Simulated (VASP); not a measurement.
**AlIn: structure and properties in VASP**

Aim: relax AlIn, then compute properties on the relaxed cell. The steps: full relaxation (PBE + D3(BJ)), second relaxation, density, ELF and potential (PBE + D3(BJ)), bands along the symmetry lines (PBE + D3(BJ)), density of states (PBE + D3(BJ)), bands along the symmetry lines (PBE + D3(BJ) + SOC) and total energy, forces and stress (PBE + D3(BJ)), changed input. The cell is invented: it takes the structure of COD entry 9012002, Al (space group 225 there), with some of its atoms replaced by other elements, volume scaled by an estimate. It may not be a known or stable phase. Left out of this account: 1 further run (elastic: elastic constants of a metal on too coarse a mesh).

Program: VASP 6.6.1. Level of theory: PBE with D3(BJ); plane waves and PAW (In_d, Al), in the first sound run; inputs show where later runs differ. Results are calculated unless marked as measured.

### Step 1. The starting structure

Before any relaxation, the start is as follows. It takes space group R-3m (No. 166, trigonal). Conventional cell: a = 3.077 Å, b = 3.077 Å, c = 15.075 Å, α = 90.00°, β = 90.00°, γ = 120.00°. In has 6 Al at 3.08 Å and 6 In at 3.08 Å nearest. Al has 6 In at 3.08 Å and 6 Al at 3.08 Å nearest. It derives from Al. it takes the structure of COD entry 9012002, Al (space group 225 there), with some of its atoms replaced by other elements, volume scaled by an estimate. Farther neighbours are not listed.

### Step 2. Full relaxation (PBE + D3(BJ))

Properties are meant for the cell that this level of theory prefers, so cell and atoms are relaxed first (ISIF = 3) until forces and stress are small; EDIFFG sets the threshold. PBE, the usual starting point, adds the gradient of the density. A dispersion term adds the long-range attraction that semilocal functionals lack. D3 with Becke-Johnson damping keeps a finite attraction at short range.

The input, INCAR:

```
SYSTEM = AlIn
PREC = Accurate
ENCUT = 400
EDIFF = 1E-06
NELM = 100
ISMEAR = 1
SIGMA = 0.2
LREAL = .FALSE.
ALGO = Normal
GGA = PE
IVDW = 12
NBANDS = 14
LORBIT = 11
LWAVE = .FALSE.
LCHARG = .FALSE.
IBRION = 2
NSW = 60
ISIF = 3
EDIFFG = -0.01
```

The input, POSCAR:

```
AlIn
1.0
    1.5386140000      0.8883190000      5.0250910000
   -1.5386140000      0.8883190000      5.0250910000
    0.0000000000     -1.7766380000      5.0250910000
In Al
1 1
Direct
    0.5000000000      0.5000000000      0.5000000000
    0.0000000000      0.0000000000      0.0000000000
```

The input, KPOINTS:

```
Automatic mesh
0
Gamma
7 7 7
0 0 0
```

Potentials, in the order of the species: In_d and Al (PBE family, release 64).

The run is started by

```
> mpirun -np 1 vasp_std
```

The log of the run:

```text
[banner, memory and clock lines left out]
running    1 mpi-ranks, on    1 nodes
 distrk:  each k-point on    1 cores,    1 groups
 distr:  one band on    1 cores,    1 groups

 POSCAR found type information on POSCAR InAl
 POSCAR found :  2 types and       2 ions
 LDA part: xc-table for (Slater+PW92), standard interpolation
 POSCAR, INCAR and KPOINTS ok, starting setup
 FFT: planning ... GRIDC
 FFT: planning ... GRID_SOFT
 FFT: planning ... GRID
 WAVECAR not read
 entering main loop
       N       E                     dE             d eps       ncg     rms          rms(c)
DAV:   1     0.786332362344E+02    0.78633E+02   -0.63490E+03  1254   0.110E+03
DAV:   2    -0.218549463681E+01   -0.80819E+02   -0.77310E+02  1304   0.261E+02
DAV:   3    -0.590736664632E+01   -0.37219E+01   -0.36905E+01  1598   0.578E+01
DAV:   4    -0.599961069516E+01   -0.92244E-01   -0.92211E-01  1572   0.903E+00
DAV:   5    -0.600368171052E+01   -0.40710E-02   -0.40710E-02  1778   0.162E+00    0.384E+00
DAV:   6    -0.593029435281E+01    0.73387E-01   -0.12500E-01  1604   0.663E+00    0.200E+00
DAV:   7    -0.591503259506E+01    0.15262E-01   -0.23540E-02  1706   0.237E+00    0.408E-01
DAV:   8    -0.591316520366E+01    0.18674E-02   -0.13335E-03  1526   0.411E-01    0.152E-01
DAV:   9    -0.591292859764E+01    0.23661E-03   -0.21884E-04  1388   0.146E-01    0.387E-02
DAV:  10    -0.591292838151E+01    0.21614E-06   -0.10955E-05  1664   0.267E-02    0.140E-02
DAV:  11    -0.591292844364E+01   -0.62128E-07   -0.96623E-07   924   0.154E-02
   1 F= -.66043424E+01 E0= -.66036108E+01  d E =-.660434E+01
 curvature:   0.00 expect dE= 0.000E+00 dE for cont linesearch  0.000E+00
 trial: gam= 0.00000 g(F)=  0.786E-58 g(S)=  0.210E-01 ort = 0.000E+00 (trialstep = 0.100E+01)
 search vector abs. value=  0.210E-01
 bond charge predicted
       N       E                     dE             d eps       ncg     rms          rms(c)
DAV:   1    -0.610208866310E+01   -0.18916E+00   -0.41548E+00  1676   0.375E+01    0.234E+00
DAV:   2    -0.597142685593E+01    0.13066E+00   -0.26367E-01  1562   0.989E+00    0.941E-01
DAV:   3    -0.594669060339E+01    0.24736E-01   -0.63939E-02  1690   0.480E+00    0.326E-01
DAV:   4    -0.594583953821E+01    0.85107E-03   -0.25572E-03  1388   0.522E-01    0.196E-01
DAV:   5    -0.594549018734E+01    0.34935E-03   -0.39754E-04  1744   0.275E-01    0.629E-02
DAV:   6    -0.594547665472E+01    0.13533E-04   -0.83273E-05  1730   0.109E-01    0.220E-02
DAV:   7    -0.594547676429E+01   -0.10957E-06   -0.26540E-06  1292   0.209E-02
   2 F= -.66155920E+01 E0= -.66150264E+01  d E =-.112497E-01
[... from here on, the cycles between the ionic steps are left out ...]
   3 F= -.66156898E+01 E0= -.66151092E+01  d E =-.113475E-01
   4 F= -.66167808E+01 E0= -.66159160E+01  d E =-.109100E-02
   5 F= -.66169313E+01 E0= -.66158514E+01  d E =-.124148E-02
   6 F= -.66169342E+01 E0= -.66158391E+01  d E =-.124435E-02
   7 F= -.66169369E+01 E0= -.66158129E+01  d E =-.124703E-02
   8 F= -.66169324E+01 E0= -.66157532E+01  d E =-.124253E-02
   9 F= -.66169369E+01 E0= -.66157923E+01  d E =-.124706E-02
 curvature:  -0.33 expect dE=-0.126E-04 dE for cont linesearch -0.714E-07
 ZBRENT: accuracy reached
 trial: gam= 0.07865 g(F)=  0.140E-57 g(S)=  0.386E-04 ort =-0.199E-04 (trialstep = 0.116E+01)
 search vector abs. value=  0.467E-04
 bond charge predicted
       N       E                     dE             d eps       ncg     rms          rms(c)
DAV:   1    -0.594537817413E+01   -0.14208E-02   -0.10481E-02  1670   0.171E+00    0.120E-01
DAV:   2    -0.594505435235E+01    0.32382E-03   -0.64572E-04  1568   0.492E-01    0.484E-02
DAV:   3    -0.594498683244E+01    0.67520E-04   -0.14693E-04  1664   0.234E-01    0.183E-02
DAV:   4    -0.594498205705E+01    0.47754E-05   -0.84758E-06  1536   0.318E-02    0.976E-03
DAV:   5    -0.594498051597E+01    0.15411E-05   -0.62790E-07   778   0.150E-02    0.200E-03
DAV:   6    -0.594498026619E+01    0.24977E-06   -0.45930E-07   664   0.797E-03
  10 F= -.66169620E+01 E0= -.66157712E+01  d E =-.250401E-04
 trial-energy change:   -0.000025  1 .order   -0.000029   -0.000043   -0.000014
 step:   1.7328(harm=  1.7328)  dis= 0.00000  next Energy=    -6.616969 (dE=-0.321E-04)
 reached required accuracy - stopping structural energy minimisation
```

Elapsed: 60 s, on 1 MPI rank of Intel Xeon 6975P-C (Granite Rapids), shared host; peak memory 0.22 GiB.

The logs omit lines about the potential files and the build; timing stands in the text.

Parts of OUTCAR (step 2):

```text
ion  position               nearest neighbor table
   1  0.500  0.500  0.500-   2 3.08   2 3.08   2 3.08   2 3.08   2 3.08   2 3.08
   2  0.000  0.000  0.000-   1 3.08   1 3.08   1 3.08   1 3.08   1 3.08   1 3.08

  LATTYP: Found a trigonal (rhomboedric) cell.
 ALAT       =     5.3299139998
 COS(alpha) =     0.8333332556

 Subroutine GETGRP returns: Found 12 space group operations
 (whereof 12 operations were pure point group operations)

The static configuration has the point symmetry D_3d.

 Found     44 irreducible k-points:

   k-points           NKPTS =     44   k-points in BZ     NKDIM =     44   number of bands    NBANDS=     14

   dimension x,y,z NGX =    36 NGY =   36 NGZ =   36
   dimension x,y,z NGXF=    72 NGYF=   72 NGZF=   72

   ENCUT  =  400.0 eV  29.40 Ry    5.42 a.u.   8.69  8.69  8.69*2*pi/ulx,y,z

   NELECT =      16.0000    total number of electrons

 k-points in reciprocal lattice and weights: Automatic mesh
   0.00000000  0.00000000  0.00000000       0.003
   0.14285714 -0.00000000 -0.00000000       0.017
   0.28571429  0.00000000  0.00000000       0.017
   0.42857143 -0.00000000 -0.00000000       0.017
   0.14285714  0.14285714 -0.00000000       0.017
   0.28571429  0.14285714 -0.00000000       0.035
   0.42857143  0.14285714 -0.00000000       0.035
  -0.42857143  0.14285714  0.00000000       0.035
  -0.28571429  0.14285714  0.00000000       0.035
[...]
0.42857143  0.42857143  0.42857143       0.006
  -0.42857143  0.42857143  0.42857143       0.017

 Edisp (eV)   -0.67298

 average (electrostatic) potential at core
       1 -93.4923       2 -73.0520

 E-fermi :   7.8571

 k-point     1 :       0.0000    0.0000    0.0000
  band No.  band energies     occupation
    ...
      4      -6.5583      2.00000
      5      -6.5583      2.00000
      6      -2.4648      2.00000
      7       4.0363      2.00000
      8       4.0894      2.00000
      9      16.6590      0.00000
     10      16.6590      0.00000
     11      18.7158      0.00000
     12      18.7158      0.00000
     13      19.3133      0.00000
    ...

 k-point     2 :       0.1429   -0.0000   -0.0000
  band No.  band energies     occupation
    ...
      4      -6.6231      2.00000
      5      -6.5712      2.00000
      6      -2.0165      2.00000
      7       3.8989      2.00000
      8       5.1044      2.00000
      9      13.1794      0.00000
     10      15.4106      0.00000
     11      15.9978      0.00000
     12      17.1175      0.00000
     13      17.5339      0.00000
    ...

 k-point     3 :       0.2857    0.0000    0.0000
  band No.  band energies     occupation
    ...
      4      -6.6025      2.00000
      5      -6.5768      2.00000
      6      -0.6497      2.00000
      7       4.6001      2.00000
      8       6.9614      2.00000
      9       8.8115     -0.00000
     10      11.9765      0.00000
     11      14.1811      0.00000
     12      15.3510      0.00000
     13      15.6562      0.00000
    ...

 Edisp (eV)   -0.67198

  Total       0.00791     0.00791    -0.00270     0.00000     0.00000    -0.00000
  in kB       0.29911     0.29911    -0.10220     0.00000     0.00000    -0.00000
  external pressure =        0.17 kB  Pullay stress =        0.00 kB

  energy-cutoff  :      400.00
  volume of cell :       42.36
      direct lattice vectors                 reciprocal lattice vectors
     1.570011792  0.906446511  4.961048188     0.318468946  0.183868176  0.067190102
    -1.570011792  0.906446511  4.961048188    -0.318468946  0.183868176  0.067190102
    -0.000000000 -1.812893022  4.961048188     0.000000000 -0.367736352  0.067190102

 POSITION                                       TOTAL-FORCE (eV/Angst)
 -----------------------------------------------------------------------------------
     -0.00000      0.00000      7.44157         0.000000      0.000000     -0.000000
     -1.57001     -0.90645      9.92210        -0.000000     -0.000000      0.000000
 -----------------------------------------------------------------------------------
    total drift:                                0.000000     -0.000000      0.000000

  FREE ENERGIE OF THE ION-ELECTRON SYSTEM (eV)
  ---------------------------------------------------
  free  energy   TOTEN  =        -6.6169619515 eV

  energy  without entropy=       -6.6133896532  energy(sigma->0) =       -6.61577119

 reached required accuracy - stopping structural energy minimisation

 total charge
# of ion       s       p       d       tot
------------------------------------------
    1        0.955   0.630   9.868  11.453
    2        0.479   0.259   0.000   0.737
--------------------------------------------------
tot          1.434   0.889   9.868  12.191

[... 3 further parts left out ...]
```

CONTCAR:

```
AlIn
   1.00000000000000
     1.5700117918837992    0.9064465108965262    4.9610481880794808
    -1.5700117918837992    0.9064465108965262    4.9610481880794808
    -0.0000000000000001   -1.8128930217930523    4.9610481880794808
  In              Al
     1     1
Direct
     0.5000000000000000    0.5000000000000000    0.5000000000000000
     0.0000000000000000    1.0000000000000000    1.0000000000000000
```

The k-mesh is coarse for a metal. Dispersion corrections of this kind ignore metallic screening and tend to overbind metals. The run keeps the 12 symmetry operations of its start, so it cannot find a distortion of lower symmetry.

The steps of the relaxation:

```csv
step,energy less that of the first step (eV),largest force (eV/Å),pressure (GPa),volume (Å³)
1,0.0000,0.0000,1.64,41.21
2,-0.0113,0.0000,-0.16,42.47
3,-0.0113,0.0000,-0.37,42.63
4,-0.0124,0.0000,-0.12,42.43
5,-0.0126,0.0000,0.07,42.33
6,-0.0126,0.0000,0.05,42.32
7,-0.0126,0.0000,0.07,42.31
8,-0.0126,0.0000,0.12,42.28
9,-0.0126,0.0000,0.08,42.30
10,-0.0126,0.0000,0.02,42.36
```

```csv
"conventional cell, symmetrised",before,after,change
a (Å),3.077,3.140,+2.0 %
b (Å),3.077,3.140,+2.0 %
c (Å),15.075,14.883,-1.3 %
volume (Å³/atom),20.60,21.18,+2.8 %
```

The relaxed structure:

```xyz
2
Lattice="1.5700 0.9064 4.9610 -1.5700 0.9064 4.9610 0.0000 -1.8129 4.9610" Properties=species:S:1:pos:R:3 pbc="T T T"
In    0.0000    0.0000    7.4416
Al    0.0000    0.0000    0.0000
```

Numbers from this step:

- electrons: 16
- bands: 14
- irreducible k-points: 44
- symmetry operations: 12
- free energy (TOTEN): -6.617 eV
- energy at zero smearing: -6.616 eV
- Fermi energy: 7.857 eV
- pressure: 0.01653 GPa
- metallic: yes
- SCF cycles over all ionic steps: 59

It ends with forces that vanish by symmetry and a pressure of 0.02 GPa.

### Step 3. Second relaxation

The basis stayed that of the start cell while the cell moved. A rerun from the cell reached resets it; the error of the finite cutoff stays.

INCAR is that of step 2.

The input, POSCAR:

```
AlIn
1.0
    1.5700117919      0.9064465109      4.9610481881
   -1.5700117919      0.9064465109      4.9610481881
    0.0000000000     -1.8128930218      4.9610481881
In Al
1 1
Direct
    0.5000000000      0.5000000000      0.5000000000
    0.0000000000      0.0000000000      0.0000000000
```

KPOINTS is that of step 2.

The run is started by

```
> mpirun -np 1 vasp_std
```

The log of the run:

```text
[... set-up lines as in an earlier step ...]
 entering main loop
       N       E                     dE             d eps       ncg     rms          rms(c)
DAV:   1     0.815767343957E+02    0.81577E+02   -0.63701E+03  1256   0.110E+03
DAV:   2    -0.198249970411E+01   -0.83559E+02   -0.79921E+02  1316   0.265E+02
DAV:   3    -0.592570851546E+01   -0.39432E+01   -0.39185E+01  1676   0.598E+01
DAV:   4    -0.602172199273E+01   -0.96013E-01   -0.95992E-01  1504   0.934E+00
DAV:   5    -0.602636981458E+01   -0.46478E-02   -0.46478E-02  1786   0.177E+00    0.363E+00
DAV:   6    -0.596179700481E+01    0.64573E-01   -0.10208E-01  1544   0.616E+00    0.189E+00
DAV:   7    -0.594745999200E+01    0.14337E-01   -0.24074E-02  1732   0.244E+00    0.359E-01
DAV:   8    -0.594591644840E+01    0.15435E-02   -0.14827E-03  1532   0.500E-01    0.148E-01
DAV:   9    -0.594572194410E+01    0.19450E-03   -0.20622E-04  1334   0.134E-01    0.369E-02
DAV:  10    -0.594572234716E+01   -0.40306E-06   -0.12376E-05  1708   0.310E-02    0.146E-02
DAV:  11    -0.594572247066E+01   -0.12350E-06   -0.95114E-07   938   0.134E-02
   1 F= -.66177042E+01 E0= -.66165133E+01  d E =-.661770E+01
 curvature:   0.00 expect dE= 0.000E+00 dE for cont linesearch  0.000E+00
 trial: gam= 0.00000 g(F)=  0.156E-57 g(S)=  0.180E-04 ort = 0.000E+00 (trialstep = 0.100E+01)
 search vector abs. value=  0.180E-04
 reached required accuracy - stopping structural energy minimisation
```

The job ended after 11 s (1 MPI rank; peak memory 0.21 GiB).

OUTCAR, selected parts (step 3):

```text
  LATTYP: Found a trigonal (rhomboedric) cell.
 ALAT       =     5.2819107744
 COS(alpha) =     0.8232930206

The static configuration has the point symmetry D_3d.

 Found     44 irreducible k-points:

   ENCUT  =  400.0 eV  29.40 Ry    5.42 a.u.   8.61  8.61  8.61*2*pi/ulx,y,z

   NELECT =      16.0000    total number of electrons

 E-fermi :   7.8571

 k-point     1 :       0.0000    0.0000    0.0000
  band No.  band energies     occupation
    ...
      4      -6.5586      2.00000
      5      -6.5586      2.00000
      6      -2.4648      2.00000
      7       4.0362      2.00000
      8       4.0893      2.00000
      9      16.6590      0.00000
     10      16.6590      0.00000
     11      18.7136      0.00000
     12      18.7136      0.00000
     13      19.3133      0.00000
    ...

 k-point     2 :       0.1429   -0.0000    0.0000
  band No.  band energies     occupation
    ...
      4      -6.6233      2.00000
      5      -6.5714      2.00000
      6      -2.0164      2.00000
      7       3.8989      2.00000
      8       5.1044      2.00000
      9      13.1794      0.00000
     10      15.4106      0.00000
     11      15.9978      0.00000
     12      17.1167      0.00000
     13      17.5338      0.00000
    ...

 Edisp (eV)   -0.67198

  Total       0.01920     0.01920    -0.00276     0.00000     0.00000    -0.00000
  in kB       0.72599     0.72599    -0.10456     0.00000     0.00000    -0.00000
  external pressure =        0.45 kB  Pullay stress =        0.00 kB

  energy-cutoff  :      400.00
  volume of cell :       42.36
      direct lattice vectors                 reciprocal lattice vectors
     1.570011792  0.906446511  4.961048188     0.318468946  0.183868176  0.067190102
    -1.570011792  0.906446511  4.961048188    -0.318468946  0.183868176  0.067190102
     0.000000000 -1.812893022  4.961048188     0.000000000 -0.367736352  0.067190102

 POSITION                                       TOTAL-FORCE (eV/Angst)
 -----------------------------------------------------------------------------------
      0.00000      0.00000      7.44157         0.000000      0.000000     -0.000000
      0.00000      0.00000      0.00000        -0.000000     -0.000000      0.000000
 -----------------------------------------------------------------------------------
    total drift:                                0.000000     -0.000000      0.000000

  FREE ENERGIE OF THE ION-ELECTRON SYSTEM (eV)
  ---------------------------------------------------
  free  energy   TOTEN  =        -6.6177041559 eV

  energy  without entropy=       -6.6141316721  energy(sigma->0) =       -6.61651333

 total charge
# of ion       s       p       d       tot
------------------------------------------
    1        0.955   0.630   9.868  11.453
    2        0.479   0.259   0.000   0.737
--------------------------------------------------
tot          1.434   0.888   9.868  12.191

[... 4 parts as in an earlier step ...]

[... 7 further parts left out ...]
```

CONTCAR:

```
AlIn
   1.00000000000000
     1.5700117919000001    0.9064465108999999    4.9610481881000004
    -1.5700117919000001    0.9064465108999999    4.9610481881000004
     0.0000000000000000   -1.8128930217999999    4.9610481881000004
  In              Al
     1     1
Direct
     0.5000000000000000    0.5000000000000000    0.5000000000000000
     0.0000000000000000    0.0000000000000000    0.0000000000000000
```

Little changed from the start: no atom moved by 0.005 Å and no cell edge by 0.1 %.

Numbers from this step:

* free energy (TOTEN): -6.618 eV
* energy at zero smearing: -6.617 eV
* pressure: 0.04491 GPa
* SCF cycles over all ionic steps: 11

It ends with forces that vanish by symmetry and a pressure of 0.04 GPa. The volume moved by under 0.01 %: the run met its threshold at the first step.

[end of part 1 of 4]

[Lines on the potential files, build, host, timing and source positions are cut from VASP's logs without a mark.]

[Logs are printed without paths, hosts, clocks, repeated set-up lines and the standing remarks that a program may print on its own settings, such as how far it seeks lower states.]

[Hosts, paths, dates, database ids (printed as entryN), source tags and the programs' standing remarks are cut or masked in the printed files.]

[A measured line is paired with the nearest computed mode of its activity, which favours agreement.]

[In band tables of VASP the shares of atoms and orbitals are scaled to a sum of 1 inside the atoms' spheres.]
